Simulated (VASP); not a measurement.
Output of a VASP run:

OSZICAR:
```
...
RMM:   2    -0.348489173627E+03   -0.21987E-02   -0.27774E-02   322   0.380E-01    0.152E-01
RMM:   3    -0.348489433929E+03   -0.26030E-03   -0.47484E-03   324   0.174E-01    0.704E-02
RMM:   4    -0.348489501584E+03   -0.67655E-04   -0.94607E-04   335   0.786E-02    0.354E-02
RMM:   5    -0.348489519280E+03   -0.17696E-04   -0.19816E-04   342   0.345E-02    0.133E-02
RMM:   6    -0.348489522684E+03   -0.34032E-05   -0.36308E-05   234   0.145E-02
  36 F= -.34848952E+03 E0= -.34848948E+03  d E =-.386320E-01
       N       E                     dE             d eps       ncg     rms          rms(c)
DAV:   1    -0.348496254837E+03   -0.67356E-02   -0.12011E-01   330   0.673E-01    0.157E-01
RMM:   2    -0.348496702870E+03   -0.44803E-03   -0.54884E-03   322   0.169E-01    0.645E-02
RMM:   3    -0.348496759259E+03   -0.56389E-04   -0.95669E-04   324   0.780E-02    0.299E-02
RMM:   4    -0.348496773640E+03   -0.14381E-04   -0.19822E-04   342   0.354E-02    0.151E-02
RMM:   5    -0.348496776443E+03   -0.28035E-05   -0.33259E-05   230   0.147E-02
  37 F= -.34849678E+03 E0= -.34849674E+03  d E =-.725376E-02
       N       E                     dE             d eps       ncg     rms          rms(c)
DAV:   1    -0.348498801607E+03   -0.20280E-02   -0.11640E-01   332   0.662E-01    0.154E-01
RMM:   2    -0.348499242661E+03   -0.44105E-03   -0.53658E-03   322   0.167E-01    0.632E-02
RMM:   3    -0.348499300826E+03   -0.58164E-04   -0.94538E-04   324   0.776E-02    0.299E-02
RMM:   4    -0.348499315687E+03   -0.14862E-04   -0.19881E-04   344   0.353E-02    0.152E-02
RMM:   5    -0.348499318412E+03   -0.27248E-05   -0.32279E-05   227   0.146E-02
  38 F= -.34849932E+03 E0= -.34849928E+03  d E =-.979573E-02
       N       E                     dE             d eps       ncg     rms          rms(c)
DAV:   1    -0.348502439677E+03   -0.31240E-02   -0.55609E-02   324   0.468E-01    0.110E-01
RMM:   2    -0.348502632589E+03   -0.19291E-03   -0.24104E-03   322   0.113E-01    0.459E-02
RMM:   3    -0.348502659875E+03   -0.27286E-04   -0.43616E-04   325   0.521E-02    0.220E-02
RMM:   4    -0.348502666977E+03   -0.71022E-05   -0.92816E-05   332   0.239E-02
  39 F= -.34850267E+03 E0= -.34850263E+03  d E =-.334856E-02
       N       E                     dE             d eps       ncg     rms          rms(c)
DAV:   1    -0.348504023262E+03   -0.13634E-02   -0.12048E-01   322   0.689E-01    0.161E-01
RMM:   2    -0.348504442478E+03   -0.41922E-03   -0.52218E-03   322   0.166E-01    0.674E-02
RMM:   3    -0.348504502909E+03   -0.60431E-04   -0.94639E-04   325   0.768E-02    0.333E-02
RMM:   4    -0.348504518624E+03   -0.15715E-04   -0.20554E-04   344   0.353E-02    0.146E-02
RMM:   5    -0.348504521583E+03   -0.29585E-05   -0.33241E-05   230   0.148E-02
  40 F= -.34850452E+03 E0= -.34850450E+03  d E =-.520317E-02
       N       E                     dE             d eps       ncg     rms          rms(c)
DAV:   1    -0.348506182733E+03   -0.16641E-02   -0.67850E-02   324   0.514E-01    0.121E-01
RMM:   2    -0.348506401611E+03   -0.21888E-03   -0.27972E-03   322   0.122E-01    0.508E-02
RMM:   3    -0.348506432609E+03   -0.30998E-04   -0.51968E-04   325   0.561E-02    0.240E-02
RMM:   4    -0.348506440759E+03   -0.81503E-05   -0.10902E-04   340   0.255E-02    0.109E-02
RMM:   5    -0.348506442169E+03   -0.14096E-05   -0.16932E-05   196   0.108E-02
  41 F= -.34850644E+03 E0= -.34850642E+03  d E =-.192059E-02
```

File OUTCAR:
```
------------------------ aborting loop because EDIFF is reached ----------------------------------------
  FORCE on cell =-STRESS in cart. coord.  units (eV):
  Direction    XX          YY          ZZ          XY          YZ          ZX
  --------------------------------------------------------------------------------------
  Total       -3.1150543     -3.2048971     -3.1244846      5.6105813     -5.5463562      5.5473369
  in kB       -3.8148079     -3.9248325     -3.8263566      6.8709202     -6.7922679      6.7934689
  external PRESSURE =      -3.8553323 kB  Pullay stress =       0.0000000 kB
  volume of cell :     1308.29
      direct lattice vectors                 reciprocal lattice vectors
    10.937074700  0.000000000  0.000000000     0.091432127  0.000000000  0.000000000
     0.000000000 10.937074700  0.000000000     0.000000000  0.091432127  0.000000000
     0.000000000  0.000000000 10.937074700     0.000000000  0.000000000  0.091432127
 POSITION                                       TOTAL-FORCE (eV/Angst)
 -----------------------------------------------------------------------------------
      5.45988      0.02807      0.02981         0.007107      0.016069      0.008637
      6.77859      1.41513      1.41606         0.000255      0.002964      0.012298
      8.16484      2.73407      0.03159        -0.000879      0.002143      0.003273
      9.58465      4.08923      1.34246         0.003206      0.003891      0.005161
      8.16719      0.03072      2.73449        -0.002885      0.002051     -0.006974
      9.58656      1.34327      4.08951        -0.004015      0.003298     -0.003973
     10.92700      0.00396      0.00149        -0.002759     -0.007552      0.008551
      1.36841      1.36194      1.36225        -0.011800     -0.007788     -0.000470
      2.72023      2.71726     10.90947        -0.002525     -0.018807     -0.006248
      4.07123      4.12199      1.28273         0.003299      0.006166     -0.005765
      5.47623      5.47722     10.91508         0.016280      0.010636     -0.020111
      6.83397      6.82911      1.36648         0.017948      0.013800     -0.010172
      8.19413      8.20153      0.00143         0.012936      0.012560      0.006242
      9.55576      9.57572      1.35105        -0.000750      0.008220      0.009455
      2.71919     10.90721      2.71789         0.006540      0.009384     -0.007299
      4.06802      1.28004      4.12838         0.012449     -0.005014     -0.006067
      5.19951      3.00076      3.00535        -0.012174      0.014949      0.010898
      6.92729      4.12584      4.12420        -0.001172     -0.003092      0.007951
      8.23219      5.48004      2.71728         0.002101     -0.003020     -0.003449
      9.58745      6.82785      4.09491         0.001157     -0.006087      0.003353
      5.47613     10.91110      5.48111         0.016911     -0.007157     -0.001902
      6.83389      1.36873      6.82838         0.003825     -0.006631      0.004576
      8.23286      2.71967      5.47840         0.004045     -0.014115      0.002426
      9.58927      4.09365      6.82895        -0.001879      0.002941     -0.009846
      8.19344      0.00458      8.20034         0.001185      0.004111      0.008494
      9.55207      1.35287      9.57697         0.014755      0.001940      0.006863
      0.00198      5.47320     10.93101         0.003074      0.004566      0.007882
      1.35403      6.84251      1.36505        -0.002849      0.004135      0.000276
      2.71837      8.19659     10.93082         0.001066      0.007429      0.006326
      4.10422      9.54864      1.34247        -0.001622      0.006293      0.009142
     10.93011      2.74007      2.73934         0.000301     -0.007693     -0.010706
      1.39946      4.08427      4.08005        -0.021367     -0.007696     -0.001415
      2.73265      5.47417      2.72275        -0.013819     -0.008639     -0.010045
      4.12732      6.80090      4.08198        -0.008451      0.011015     -0.010603
      5.46077      8.21259      2.74092         0.012638     -0.005454     -0.013178
      6.85360      9.55624      4.09477         0.000207     -0.000700     -0.008226
      0.00594     10.93299      5.47188        -0.006095      0.004538      0.013330
      1.35697      1.36867      6.83957        -0.003662     -0.003638      0.013938
      2.73310      2.73087      5.47333        -0.006763     -0.016465     -0.006921
      4.12437      4.08740      6.80873        -0.006126     -0.022268     -0.007561
      5.48843      5.47048      5.47301        -0.012746      0.005344     -0.002983
      6.83993      6.84667      6.84784        -0.002589      0.001892     -0.002040
      8.20488      8.19937      5.47445        -0.003040      0.009798      0.001190
      9.57847      9.56240      6.81971        -0.000223     -0.008744      0.009427
      2.72109     10.93154      8.19269         0.003869      0.009943      0.006845
      4.10458      1.34203      9.55006         0.005940      0.007236     -0.001309
      5.46069      2.74228      8.21434         0.009761     -0.014791     -0.000678
      6.85456      4.09596      9.55693        -0.004854     -0.010398     -0.005574
      8.20633      5.47377      8.19906        -0.008405      0.001994      0.003484
      9.57917      6.82198      9.55761        -0.000450      0.011553      0.003703
     10.90791      8.23002      2.74047        -0.006869      0.006858      0.001159
      1.37559      9.54864      4.09444         0.009851     -0.005667      0.003845
      0.00998      5.46022      5.46066         0.008784      0.010152      0.008105
      1.37798      6.82399      6.82219        -0.007776      0.000820      0.006985
      2.74396      8.18716      5.45866        -0.008083     -0.010547      0.007909
      4.10566      9.54720      6.82819        -0.003187     -0.000111     -0.009098
...
```
(Selected blocks of OUTCAR.)

POSCAR:
```
HSi64
1
   10.9370747000     0.0000000000     0.0000000000
    0.0000000000    10.9370747000     0.0000000000
   -0.0000000000    -0.0000000000    10.9370747000
Si H
64 1
Direct
  0.5000000000   0.0000000000   0.0000000000
  0.6250000000   0.1250000000   0.1250000000
  0.7500000000   0.2500000000   0.0000000000
  0.8750000000   0.3750000000   0.1250000000
  0.7500000000   0.0000000000   0.2500000000
  0.8750000000   0.1250000000   0.3750000000
  0.0000000000   0.0000000000   0.0000000000
  0.1250000000   0.1250000000   0.1250000000
  0.2500000000   0.2500000000   0.0000000000
  0.3775150000   0.3754490000   0.1218540000
  0.5000000000   0.5000000000   0.0000000000
  0.6250000000   0.6250000000   0.1250000000
  0.7500000000   0.7500000000   0.0000000000
  0.8750000000   0.8750000000   0.1250000000
  0.2500000000   0.0000000000   0.2500000000
  0.3781340000   0.1259710000   0.3745890000
  0.5018630000   0.2545270000   0.2512590000
  0.6205650000   0.3716820000   0.3763380000
  0.7500000000   0.5000000000   0.2500000000
  0.8750000000   0.6250000000   0.3750000000
  0.5000000000   0.0000000000   0.5000000000
  0.6250000000   0.1250000000   0.6250000000
  0.7500000000   0.2500000000   0.5000000000
  0.8750000000   0.3750000000   0.6250000000
  0.7500000000   0.0000000000   0.7500000000
  0.8750000000   0.1250000000   0.8750000000
  0.0000000000   0.5000000000   0.0000000000
  0.1250000000   0.6250000000   0.1250000000
  0.2500000000   0.7500000000   0.0000000000
  0.3750000000   0.8750000000   0.1250000000
  0.0000000000   0.2500000000   0.2500000000
  0.1256190000   0.3750990000   0.3750620000
  0.2496260000   0.5004030000   0.2507050000
  0.3707220000   0.6222230000   0.3728170000
  0.5000000000   0.7500000000   0.2500000000
  0.6250000000   0.8750000000   0.3750000000
  0.0000000000   0.0000000000   0.5000000000
  0.1250000000   0.1250000000   0.6250000000
  0.2456050000   0.2464220000   0.4976550000
  0.3782640000   0.3704940000   0.6215440000
  0.4980750000   0.5003670000   0.4964480000
  0.6250000000   0.6250000000   0.6250000000
  0.7500000000   0.7500000000   0.5000000000
  0.8750000000   0.8750000000   0.6250000000
  0.2500000000   0.0000000000   0.7500000000
  0.3750000000   0.1250000000   0.8750000000
  0.5000000000   0.2500000000   0.7500000000
  0.6250000000   0.3750000000   0.8750000000
  0.7500000000   0.5000000000   0.7500000000
  0.8750000000   0.6250000000   0.8750000000
  0.0000000000   0.7500000000   0.2500000000
  0.1250000000   0.8750000000   0.3750000000
  0.0000000000   0.5000000000   0.5000000000
  0.1250000000   0.6250000000   0.6250000000
  0.2500000000   0.7500000000   0.5000000000
  0.3750000000   0.8750000000   0.6250000000
  0.0000000000   0.2500000000   0.7500000000
  0.1250000000   0.3750000000   0.8750000000
  0.2500000000   0.5000000000   0.7500000000
  0.3750000000   0.6250000000   0.8750000000
  0.5000000000   0.7500000000   0.7500000000
  0.6250000000   0.8750000000   0.8750000000
  0.0000000000   0.7500000000   0.7500000000
  0.1250000000   0.8750000000   0.8750000000
  0.3729950000   0.3733400000   0.3774520000
```

Question: Write an INCAR and KPOINTS that could have produced this output.

Answer: One answer among several that fit: the input of the run itself, PBE GGA, plane waves, VASP's PBE PAW potentials (set 64).

KPOINTS:
```
Automatic mesh
0
Gamma
1 1 1
0 0 0
```

**INCAR**
```
! general
SYSTEM  =  HSi64
PREC    =  Normal
ENCUT   =  400
LREAL   =  Auto
LASPH   =  .TRUE.
ISYM    =  0
NELECT  =  256.0

! electronic loop
EDIFF   =  1E-5
NELM    =  100
NELMIN  =  4
ALGO    =  Fast

! smearing
ISMEAR  =  0
SIGMA   =  0.05

! functional
GGA     =  PE

! ions
IBRION  =  2
NSW     =  60
ISIF    =  2
EDIFFG  =  -0.03

! output
LWAVE   =  .TRUE.
LCHARG  =  .FALSE.
```

POTCAR, in this order: Si H (PBE.64 set). Program: vasp_gam.

The cell is charged, with a uniform compensating background. The supercell is sampled at Γ alone, which is coarse: total energies, pressure and levels can be off, energies of defects by several tenths of an eV.

The cell is a supercell with a defect, built from Si (diamond): H_i, charge +1. The run is not spin-polarised, so no state with unpaired spins was tried.
